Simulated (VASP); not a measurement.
A VASP calculation is set up with these files.

### KPOINTS
```
Automatic mesh
0
Gamma
5 5 5
0 0 0
```

POSCAR:
```
PbTe
1
    0.0000000000     3.2945563817     3.2945596592
    3.2945420165     0.0000000000     3.2946497957
    3.2946554488     3.2946542896     0.0000000000
Te Pb
1 1
Direct
  0.5000000000   0.5000000000   0.5000000000
  0.0000000000   0.0000000000   0.0000000000
```

INCAR:
```
SYSTEM = PbTe
PREC = Accurate
ENCUT = 400
EDIFF = 1E-6
NELM = 100
ALGO = Normal
LREAL = .FALSE.
LASPH = .TRUE.
ISMEAR = 0
SIGMA = 0.05
GGA = PE
LMAXMIX = 4
LWAVE = .FALSE.
LCHARG = .FALSE.
ISIF = 2
```

POTCAR, in this order: Te Pb_d (PBE.64 set). Program: vasp_std.

One choice in this input is risky. Which, and does it do harm here?

The risk: the lattice vectors carry noise near SYMPREC. Here it costs time but hardly changes the results: VASP finds only 4 symmetry operations instead of 48, and so needs 39 irreducible k-points instead of 10. The run (PBE GGA, plane waves, VASP's PBE PAW potentials (set 64)) still converges to practically the same energy and pressure as with exact fcc lattice vectors.
**OSZICAR**
```
       N       E                     dE             d eps       ncg     rms          rms(c)
DAV:   1     0.138857958344E+03    0.13886E+03   -0.80004E+03  1100   0.111E+03
DAV:   2     0.260204240214E+01   -0.13626E+03   -0.13337E+03  1146   0.307E+02
DAV:   3    -0.742933343956E+01   -0.10031E+02   -0.10008E+02  1404   0.925E+01
DAV:   4    -0.766690338880E+01   -0.23757E+00   -0.23751E+00  1370   0.176E+01
DAV:   5    -0.767330897132E+01   -0.64056E-02   -0.64055E-02  1468   0.237E+00    0.300E+00
DAV:   6    -0.752523260977E+01    0.14808E+00   -0.36569E-01  1418   0.462E+00    0.185E+00
DAV:   7    -0.752152743226E+01    0.37052E-02   -0.98019E-02  1332   0.169E+00    0.898E-01
DAV:   8    -0.752375213389E+01   -0.22247E-02   -0.10799E-02  1152   0.121E+00    0.137E-01
DAV:   9    -0.752365215038E+01    0.99984E-04   -0.15110E-03  1568   0.418E-01    0.551E-02
DAV:  10    -0.752369864418E+01   -0.46494E-04   -0.16509E-04  1146   0.969E-02    0.238E-02
DAV:  11    -0.752370732364E+01   -0.86795E-05   -0.30543E-05  1288   0.471E-02    0.935E-03
DAV:  12    -0.752370767956E+01   -0.35592E-06   -0.18369E-06  1186   0.171E-02
   1 F= -.75237077E+01 E0= -.75237077E+01  d E =-.109967E-10
```

The compound is PbTe in the rock salt structure. The cell was not relaxed at this level.
